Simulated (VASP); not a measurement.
# Which face does Ca expose?, part 3 of 4

Aim: compare the low-index faces of Ca at one level of theory.

VASP 6.6.1; PBE; plane waves and PAW (Ca_pv).

So far. Step 3 (The bulk reference, job self-consistent run, k-mesh …): The run ends at a pressure of 0.00 GPa. Step 4 (Relaxing the slab, 7 atoms, face Ca(111)): The run ended after 4 ionic steps, 0.003 eV below its first step, once the forces on the free atoms met EDIFFG = -0.03.

### Step 5. Vacuum level and density of states, 7 atoms, face Ca(111)

A static run writes the electrostatic potential without exchange and correlation (LVHAR), which is flat in the vacuum and gives the level to count from. The dipole correction cancels the field that unlike faces would set up across the vacuum.

INCAR

```
SYSTEM = Ca
PREC = Normal
ENCUT = 320
EDIFF = 1E-06
NELM = 120
ISMEAR = 1
SIGMA = 0.15
LREAL = .FALSE.
ALGO = Fast
GGA = PE
NBANDS = 35
LORBIT = 11
LWAVE = .FALSE.
LCHARG = .TRUE.
KPAR = 4
LASPH = .TRUE.
IDIPOL = 3
LDIPOL = .TRUE.
DIPOL = 0.5 0.5 0.5
LVHAR = .TRUE.
LVACPOTAV = .TRUE.
NEDOS = 1500
```

POSCAR

```
Ca
1.0
    3.9059848820      0.0000000000      0.0000000000
    1.9529924410      3.3826821346      0.0000000000
    0.0000000000      0.0000000000     34.1353398080
Ca
7
Direct
    0.0000000000      0.0000000000      0.2204143966
    0.3333333300      0.3333333300      0.3125371670
    0.6666666700      0.6666666700      0.4063957970
    0.0000000000      0.0000000000      0.5000000000
    0.3333333300      0.3333333300      0.5936042030
    0.6666666700      0.6666666700      0.6874628330
    0.0000000000      0.0000000000      0.7795856034
```

KPOINTS

```
Automatic mesh
0
Gamma
9 9 1
0 0 0
```

The projector-augmented-wave data sets are Ca_pv (PBE family, release 64).

Run with:

```
$ mpirun -np 4 vasp_std
```

Output:

```text
[... set-up lines as in an earlier step ...]
 entering main loop
       N       E                     dE             d eps       ncg     rms          rms(c)
DAV:   1     0.468294273624E+03    0.46829E+03   -0.19440E+04   899   0.149E+03
DAV:   2     0.550580422485E+02   -0.41324E+03   -0.41093E+03   856   0.414E+02
DAV:   3    -0.860455670635E+01   -0.63663E+02   -0.62834E+02  1111   0.178E+02
DAV:   4    -0.131680249542E+02   -0.45635E+01   -0.45196E+01  1184   0.522E+01
DAV:   5    -0.134389048998E+02   -0.27088E+00   -0.26781E+00  1376   0.122E+01    0.257E+00
RMM:   6    -0.167400700996E+02   -0.33012E+01   -0.11341E+01  1158   0.110E+01    0.431E+00
RMM:   7    -0.126979956898E+02    0.40421E+01   -0.10365E+00  1100   0.672E+00    0.133E+00
RMM:   8    -0.126488049829E+02    0.49191E-01   -0.46096E-01  1157   0.295E+00    0.700E-01
RMM:   9    -0.126532979957E+02   -0.44930E-02   -0.29335E-01  1325   0.187E+00    0.336E-01
RMM:  10    -0.126633351922E+02   -0.10037E-01   -0.85725E-02  1301   0.973E-01    0.242E-01
RMM:  11    -0.126704527716E+02   -0.71176E-02   -0.28904E-02  1242   0.618E-01    0.253E-01
RMM:  12    -0.126624781709E+02    0.79746E-02   -0.15996E-02  1153   0.498E-01    0.961E-02
RMM:  13    -0.126622989678E+02    0.17920E-03   -0.49574E-03  1411   0.253E-01    0.349E-02
RMM:  14    -0.126624039892E+02   -0.10502E-03   -0.16721E-03  1296   0.124E-01    0.165E-02
RMM:  15    -0.126624080413E+02   -0.40522E-05   -0.72060E-04  1381   0.692E-02    0.141E-02
RMM:  16    -0.126623984395E+02    0.96018E-05   -0.26983E-04  1195   0.514E-02    0.647E-03
RMM:  17    -0.126624350921E+02   -0.36653E-04   -0.11290E-04  1156   0.284E-02    0.752E-03
RMM:  18    -0.126624918949E+02   -0.56803E-04   -0.30417E-05   974   0.269E-02    0.283E-03
RMM:  19    -0.126625170412E+02   -0.25146E-04   -0.72519E-06   928   0.133E-02    0.206E-03
RMM:  20    -0.126625620679E+02   -0.45027E-04    0.50308E-07   877   0.114E-02    0.152E-03
RMM:  21    -0.126625985805E+02   -0.36513E-04    0.27925E-06   828   0.999E-03    0.646E-04
RMM:  22    -0.126626037382E+02   -0.51577E-05    0.11017E-06   780   0.618E-03    0.396E-04
RMM:  23    -0.126626072688E+02   -0.35305E-05    0.28439E-06   771   0.614E-03    0.376E-04
RMM:  24    -0.126626081307E+02   -0.86190E-06    0.12087E-06   727   0.545E-03
 -----------------------------------------------------------------------------
|                                                                             |
|           W    W    AA    RRRRR   N    N  II  N    N   GGGG   !!!           |
|           W    W   A  A   R    R  NN   N  II  NN   N  G    G  !!!           |
|           W    W  A    A  R    R  N N  N  II  N N  N  G       !!!           |
|           W WW W  AAAAAA  RRRRR   N  N N  II  N  N N  G  GGG   !            |
|           WW  WW  A    A  R   R   N   NN  II  N   NN  G    G                |
|           W    W  A    A  R    R  N    N  II  N    N   GGGG   !!!           |
|                                                                             |
|     Did not find any points to average over, which means that no vacuum     |
|     field-free region was found. Please increase the size of  your cell     |
|     in the dimension of the dipole correction to obtain accurate            |
|     workfunction values.                                                    |
|                                                                             |
 -----------------------------------------------------------------------------

   1 F= -.12662608E+02 E0= -.12661913E+02  d E =-.208569E-02
```

Wall time 35 s (4 MPI ranks of Intel Xeon 6975P-C (Granite Rapids), shared host); peak memory 0.96 GiB; 2 min of CPU time.

From OUTCAR (step 5):

```text
   NELECT =      56.0000    total number of electrons

 dipolmoment           0.000000      0.000000     -0.000000 electrons x Angstroem

 E-fermi :   0.5217

 k-point     1 :       0.0000    0.0000    0.0000
  band No.  band energies     occupation
    ...
     25      -2.5078      2.00000
     26      -1.9572      2.00000
     27      -1.3626      2.00000
     28      -0.7910      2.00000
     29       0.3883      2.01893
     30       0.6818     -0.06155
     31       1.0464     -0.00001
     32       1.3945     -0.00000
     33       1.7863     -0.00000
     34       2.1806     -0.00000
    ...

  Total        0.0526450      0.0526450     -0.3071936      0.0000000     -0.0000000      0.0000000
  in kB        0.1870129      0.1870129     -1.0912561      0.0000000     -0.0000000      0.0000000
  external PRESSURE =      -0.2390768 kB  Pullay stress =       0.0000000 kB

 POSITION                                       TOTAL-FORCE (eV/Angst)
 -----------------------------------------------------------------------------------
      0.00000      0.00000      7.52392        -0.000000      0.000000      0.023193
      1.95299      1.12756     10.66856         0.000000      0.000000     -0.002041
      3.90598      2.25512     13.87246         0.000000     -0.000000     -0.021269
      0.00000      0.00000     17.06767        -0.000000      0.000000      0.000000
      1.95299      1.12756     20.26288        -0.000000     -0.000000      0.021269
      3.90598      2.25512     23.46678        -0.000000     -0.000000      0.002041
      0.00000      0.00000     26.61142        -0.000000      0.000000     -0.023193
 -----------------------------------------------------------------------------------
    total drift:                                0.000000      0.000000     -0.000000

  FREE ENERGIE OF THE ION-ELECTRON SYSTEM (eV)
  ---------------------------------------------------
  free  energy   TOTEN  =       -12.6626081307 eV

  energy  without entropy=      -12.6605224445  energy(sigma->0) =      -12.66191290

 vacuum level on the upper side and lower side of the slab         3.480         3.480

[... 7 parts as in an earlier step ...]

[... 10 further parts left out ...]
```

This step gave:

```
electronic cycles                          : 24
Fermi energy                               : 0.5217 eV
dipole moment                              : 0, 0, 0 e·Å
vacuum levels                              : 3.48, 3.48 eV
work functions of the upper and lower face : 2.958, 2.958 eV
```

The planar average of the electrostatic potential oscillates, so the rows of the table below give means over windows of 3.19 Å about each position, cut where the curve ends. Its maxima inside the range that stand out by 2 % of the span (Å: eV): 9.1: 1.52, 12.3: 1.67, 15.5: 1.68, 18.7: 1.68, 21.8: 1.67, 25.0: 1.52. Its minima: 7.5: -7.32, 10.7: -7.15, 13.9: -7.18, 17.1: -7.19, 20.3: -7.18, 23.4: -7.15, 26.6: -7.32.

Zero at the Fermi level. The planar average of the electrostatic potential by height; means over each step:

height (Å), planar average of the electrostatic potential (eV) and a bar from the least value:
```
     1.59       2.96 ##############################
     4.79       2.40 ###########################
     7.98      -2.45 
    11.17      -2.20 #
    14.36      -2.21 #
    17.55      -2.21 #
    20.73      -2.20 #
    23.93      -2.25 #
    27.12      -2.36 #
    30.31       2.86 #############################
    33.50       2.96 ##############################
```

Density of states in the PAW spheres, an atom over height of the layer and energy from the Fermi level.

Values in states/eV, 22 rows by 7 columns, each cell a mean:
```
0.66 0.79 0.72 0.73 0.72 0.79 0.66
0.62 0.55 0.51 0.51 0.51 0.55 0.62
0.31 0.29 0.30 0.30 0.30 0.29 0.31
0.32 0.37 0.35 0.35 0.35 0.37 0.32
0.22 0.22 0.24 0.23 0.24 0.22 0.22
0.19 0.20 0.16 0.17 0.16 0.20 0.19
0.15 0.14 0.16 0.16 0.16 0.14 0.15
0.15 0.12 0.12 0.12 0.12 0.12 0.15
0.10 0.10 0.11 0.11 0.11 0.10 0.10
0.07 0.08 0.07 0.07 0.07 0.08 0.07
0.04 0.06 0.05 0.06 0.05 0.06 0.04
0.01 0.02 0.03 0.02 0.03 0.02 0.01
0.00 0.00 0.00 0.00 0.00 0.00 0.00
0.00 0.00 0.00 0.00 0.00 0.00 0.00
0.00 0.00 0.00 0.00 0.00 0.00 0.00
0.00 0.00 0.00 0.00 0.00 0.00 0.00
0.00 0.00 0.00 0.00 0.00 0.00 0.00
0.00 0.00 0.00 0.00 0.00 0.00 0.00
0.00 0.00 0.00 0.00 0.00 0.00 0.00
0.00 0.00 0.00 0.00 0.00 0.00 0.00
0.00 0.00 0.00 0.00 0.00 0.00 0.00
0.00 0.00 0.00 0.00 0.00 0.00 0.00
```
Columns: height of the layer (Å) from 7.5 to 26.6; rows upwards: energy from the Fermi level (eV) from -7.9 to 0.5.

Valence density in the ca plane at fractional y = 0.000, with atoms of Ca within 0.2 Å of it. It is the smooth field of the valence electrons, not physical close to the nuclei.

Ten steps, logarithmic in the rise over the least value, from '0' (0.0 e/Å³) to '9' (4.4 e/Å³), each cell a mean:
```
13799863111111111111111111126899731000000000
12577642111111111111111111124677521000000000
11233321111111111111111111112333211000000000
11111111111222211111222211111121110000000000
11111111111222211111222211111111111000000000
11111111111222211111222211111111111000000000
11122211111122211111122111111222110000000000
12355532111111111111111111113455311000000000
13688852111111111111111111125788631000000000
14799963111111111111111111136999741000000000
```
Columns run along c (16.0 Å, from fractional 0.46 to 0.93 of the cell), rows up along a (3.9 Å). Atoms in or near the plane, at fractional coordinates: Ca at (0.50, 0.00), Ca at (0.78, 0.00).

The map of layer states is cut here 0.5 eV above the Fermi level, so it leaves out the states above that.

The vacuum level lies 2.96 eV above the Fermi level at the upper face; both faces agree, as the slab has next to no dipole.

The program found no field-free point at its default tolerance, but its printed level agrees with the flat part of the planar average.

On this mesh the fine structure of the density of states is sampling noise, and high empty states may be cut by the number of bands.

### Step 6. Relaxing the slab, 7 atoms, face Ca(100)

INCAR

```
SYSTEM = Ca
PREC = Normal
ENCUT = 320
EDIFF = 1E-05
NELM = 120
ISMEAR = 1
SIGMA = 0.15
LREAL = .FALSE.
ALGO = Fast
GGA = PE
NBANDS = 35
LORBIT = 11
LWAVE = .FALSE.
LCHARG = .FALSE.
KPAR = 4
LASPH = .TRUE.
IBRION = 2
NSW = 40
ISIF = 2
EDIFFG = -0.03
POTIM = 0.4
MAXMIX = 40
```

POSCAR

```
Ca
1.0
    3.9059848820      0.0000000000      0.0000000000
    0.0000000000      3.9059848820      0.0000000000
    0.0000000000      0.0000000000     31.5716903838
Ca
7
Direct
    0.0000000000      0.0000000000      0.2375545900
    0.5000000000      0.5000000000      0.3250363900
    0.0000000000      0.0000000000      0.4125182000
    0.5000000000      0.5000000000      0.5000000000
    0.0000000000      0.0000000000      0.5874818000
    0.5000000000      0.5000000000      0.6749636100
    0.0000000000      0.0000000000      0.7624454100
```

KPOINTS

```
Automatic mesh
0
Gamma
8 8 1
0 0 0
```

Run with:

```
$ mpirun -np 4 vasp_std
```

Output:

```text
[... set-up lines as in an earlier step ...]
 entering main loop
       N       E                     dE             d eps       ncg     rms          rms(c)
DAV:   1     0.448968560892E+03    0.44897E+03   -0.19372E+04  1157   0.144E+03
DAV:   2     0.523019219015E+02   -0.39667E+03   -0.39457E+03  1082   0.390E+02
DAV:   3    -0.922148588666E+01   -0.61523E+02   -0.60778E+02  1424   0.173E+02
DAV:   4    -0.132659141922E+02   -0.40444E+01   -0.40058E+01  1454   0.506E+01
DAV:   5    -0.135257544528E+02   -0.25984E+00   -0.25858E+00  1740   0.124E+01    0.264E+00
RMM:   6    -0.150573288922E+02   -0.15316E+01   -0.10676E+01  1283   0.108E+01    0.390E+00
RMM:   7    -0.125553600317E+02    0.25020E+01   -0.10254E+00  1215   0.658E+00    0.126E+00
RMM:   8    -0.125359194617E+02    0.19441E-01   -0.76668E-01  1372   0.293E+00    0.640E-01
RMM:   9    -0.125546706453E+02   -0.18751E-01   -0.37227E-01  1397   0.190E+00    0.305E-01
RMM:  10    -0.125555620434E+02   -0.89140E-03   -0.61315E-02  1454   0.106E+00    0.160E-01
RMM:  11    -0.125584505165E+02   -0.28885E-02   -0.27961E-02  1528   0.508E-01    0.711E-02
RMM:  12    -0.125602703119E+02   -0.18198E-02   -0.14945E-02  1405   0.269E-01    0.739E-02
RMM:  13    -0.125603837130E+02   -0.11340E-03   -0.46536E-03  1403   0.210E-01    0.332E-02
RMM:  14    -0.125604391874E+02   -0.55474E-04   -0.15659E-03  1207   0.115E-01    0.194E-02
RMM:  15    -0.125604583549E+02   -0.19168E-04   -0.15079E-03  1061   0.982E-02    0.137E-02
RMM:  16    -0.125604483317E+02    0.10023E-04   -0.35267E-04  1060   0.645E-02    0.615E-03
RMM:  17    -0.125604604819E+02   -0.12150E-04   -0.21248E-04   948   0.377E-02    0.621E-03
RMM:  18    -0.125604941947E+02   -0.33713E-04   -0.37527E-05   939   0.334E-02    0.344E-03
RMM:  19    -0.125605636098E+02   -0.69415E-04   -0.23260E-05   849   0.263E-02    0.258E-03
RMM:  20    -0.125605723419E+02   -0.87322E-05    0.80701E-05   802   0.217E-02
   1 F= -.12560572E+02 E0= -.12557233E+02  d E =-.125606E+02
 curvature:   0.00 expect dE= 0.000E+00 dE for cont linesearch  0.000E+00
 trial: gam= 0.00000 g(F)=  0.872E-03 g(S)=  0.000E+00 ort = 0.000E+00 (trialstep = 0.100E+01)
 search vector abs. value=  0.872E-03
 bond charge predicted
       N       E                     dE             d eps       ncg     rms          rms(c)
DAV:   1    -0.125611705014E+02   -0.60689E-03   -0.51867E-02  1488   0.212E+00    0.391E-02
RMM:   2    -0.125613343396E+02   -0.16384E-03   -0.20933E-03  1208   0.330E-01    0.151E-02
RMM:   3    -0.125613992112E+02   -0.64872E-04   -0.86373E-04  1375   0.176E-01    0.100E-02
RMM:   4    -0.125614194939E+02   -0.20283E-04   -0.12246E-04  1136   0.618E-02    0.127E-02
RMM:   5    -0.125614231144E+02   -0.36205E-05   -0.28716E-05   766   0.331E-02
   2 F= -.12561423E+02 E0= -.12558097E+02  d E =-.850772E-03
[...]
3 F= -.12563427E+02 E0= -.12560032E+02  d E =-.285483E-02
 curvature:  -2.57 expect dE=-0.643E-03 dE for cont linesearch -0.592E-03
 ZBRENT: increasing intervall
 opt :  10.0000  next Energy=   -12.564384 (dE=-0.381E-02)
 bond charge predicted
       N       E                     dE             d eps       ncg     rms          rms(c)
DAV:   1    -0.125567250415E+02    0.66954E-02   -0.18241E+00  1600   0.125E+01    0.179E-01
RMM:   2    -0.125620329475E+02   -0.53079E-02   -0.70811E-02  1247   0.197E+00    0.604E-02
RMM:   3    -0.125647134150E+02   -0.26805E-02   -0.24554E-02  1464   0.841E-01    0.149E-01
RMM:   4    -0.125650958374E+02   -0.38242E-03   -0.35362E-03  1503   0.310E-01    0.195E-01
RMM:   5    -0.125651718482E+02   -0.76011E-04   -0.74553E-04  1338   0.120E-01    0.205E-01
RMM:   6    -0.125651779988E+02   -0.61506E-05   -0.13202E-04  1034   0.608E-02    0.194E-01
RMM:   7    -0.125651724513E+02    0.55476E-05   -0.10809E-04  1080   0.998E-02    0.914E-02
RMM:   8    -0.125652094332E+02   -0.36982E-04   -0.15831E-04  1139   0.954E-02    0.234E-02
RMM:   9    -0.125652110724E+02   -0.16391E-05   -0.39053E-05   942   0.361E-02
   4 F= -.12565211E+02 E0= -.12561645E+02  d E =-.463873E-02
 curvature:  -4.16 expect dE=-0.563E-03 dE for cont linesearch -0.121E-04
 trial: gam= 0.09752 g(F)=  0.135E-03 g(S)=  0.000E+00 ort = 0.504E-04 (trialstep = 0.280E+01)
 search vector abs. value=  0.154E-03
 reached required accuracy - stopping structural energy minimisation
```

The job ended after 63 s (4 MPI ranks; peak memory 1 GiB).

OUTCAR, selected parts (step 6):

```text
   k-points           NKPTS =     15   k-points in BZ     NKDIM =     15   number of bands    NBANDS=     35

   ENCUT  =  320.0 eV  23.52 Ry    4.85 a.u.   5.70  5.70 46.05*2*pi/ulx,y,z

   NELECT =      56.0000    total number of electrons

 E-fermi :   0.3553

 k-point     1 :       0.0000    0.0000    0.0000
  band No.  band energies     occupation
    ...
     24      -2.9142      2.00000
     25      -2.3274      2.00000
     26      -1.6441      2.00000
     27      -0.9482      2.00000
     28      -0.3605      2.00000
     29       0.8272     -0.00008
     30       0.8544     -0.00003
     31       0.9660     -0.00000
     32       1.0366     -0.00000
     33       1.2302     -0.00000
    ...

  Total       -0.7153724     -0.7153724     -0.3958033      0.0000000      0.0000000     -0.0000000
  in kB       -2.3794896     -2.3794896     -1.3165308      0.0000000      0.0000000     -0.0000000
  external PRESSURE =      -2.0251700 kB  Pullay stress =       0.0000000 kB

 POSITION                                       TOTAL-FORCE (eV/Angst)
 -----------------------------------------------------------------------------------
      3.90598      0.00000      7.53095         0.000000     -0.000000      0.025162
      1.95299      1.95299     10.23502        -0.000000     -0.000000      0.019075
      0.00000      0.00000     13.02438         0.000000     -0.000000     -0.027519
      1.95299      1.95299     15.78585        -0.000000      0.000000     -0.000000
      3.90598      0.00000     18.54731        -0.000000     -0.000000      0.027519
      1.95299      1.95299     21.33667         0.000000     -0.000000     -0.019075
      0.00000      0.00000     24.04074        -0.000000      0.000000     -0.025162
 -----------------------------------------------------------------------------------
    total drift:                                0.000000      0.000000     -0.000000

  FREE ENERGIE OF THE ION-ELECTRON SYSTEM (eV)
  ---------------------------------------------------
  free  energy   TOTEN  =       -12.5652110724 eV

  energy  without entropy=      -12.5545128025  energy(sigma->0) =      -12.56164498

[... 1 part as in an earlier step ...]

[... 15 further parts left out ...]
```

CONTCAR:

```
Ca
   1.00000000000000
     3.9059848819999998    0.0000000000000000    0.0000000000000000
     0.0000000000000000    3.9059848819999998    0.0000000000000000
     0.0000000000000000    0.0000000000000000   31.5716903838000000
  Ca
     7
Direct
     1.0000000000000000    0.0000000000000000    0.2385347672852508
     0.5000000000000000    0.5000000000000000    0.3241835317141583
     0.0000000000000000    0.0000000000000000    0.4125334140994012
     0.5000000000000000    0.5000000000000000    0.5000000000000000
     1.0000000000000000    0.0000000000000000    0.5874665859005987
     0.5000000000000000    0.5000000000000000    0.6758164682858417
     0.0000000000000000    0.0000000000000000    0.7614652327147492
```

The run keeps the 16 symmetry operations of its start, so it cannot find a distortion of lower symmetry.

The steps of the relaxation:

| step | energy less that of the first step (eV) | largest force (eV/Å) |
| --- | --- | --- |
| 1 | 0.0000 | 0.0802 |
| 2 | -0.0009 | 0.0707 |
| 3 | -0.0029 | 0.0489 |
| 4 | -0.0046 | 0.0275 |

The atoms that moved most (Å):

| atom | dx | dy | dz | length |
| --- | --- | --- | --- | --- |
| Ca1 | 0.000 | 0.000 | 0.031 | 0.031 |
| Ca7 | 0.000 | 0.000 | -0.031 | 0.031 |
| Ca2 | 0.000 | 0.000 | -0.027 | 0.027 |
| Ca6 | 0.000 | 0.000 | 0.027 | 0.027 |

The relaxed structure:

```cif
data_structure
_symmetry_space_group_name_H-M 'P 1'
_symmetry_Int_Tables_number 1
_cell_length_a 3.9060
_cell_length_b 3.9060
_cell_length_c 31.5717
_cell_angle_alpha 90.000
_cell_angle_beta 90.000
_cell_angle_gamma 90.000
_cell_volume 481.68
loop_
_atom_site_label
_atom_site_type_symbol
_atom_site_fract_x
_atom_site_fract_y
_atom_site_fract_z
_atom_site_occupancy
Ca1 Ca 0.00000 0.00000 0.23853 1
Ca2 Ca 0.50000 0.50000 0.32418 1
Ca3 Ca 0.00000 0.00000 0.41253 1
Ca4 Ca 0.50000 0.50000 0.50000 1
Ca5 Ca 0.00000 0.00000 0.58747 1
Ca6 Ca 0.50000 0.50000 0.67582 1
Ca7 Ca 0.00000 0.00000 0.76147 1
```

This step gave:

* electronic cycles: 40
* free energy (TOTEN): -12.57 eV
* energy at zero smearing: -12.56 eV
* Fermi energy: 0.3553 eV

The run ended after 4 ionic steps, 0.005 eV below its first step, once the forces on the free atoms met EDIFFG = -0.03.

(Part 3 of 4 ends here.)

[Lines on the potential files, build, host, timing and source positions are cut from VASP's logs without a mark.]

[Logs are printed without paths, hosts, clocks, repeated set-up lines and the standing remarks that a program may print on its own settings, such as how far it seeks lower states.]

[Hosts, paths, dates, database ids (printed as entryN), source tags and the programs' standing remarks are cut or masked in the printed files.]

[Runs that stopped without an error message from VASP are left out.]

[In band tables of VASP the shares of atoms and orbitals are scaled to a sum of 1 inside the atoms' spheres.]
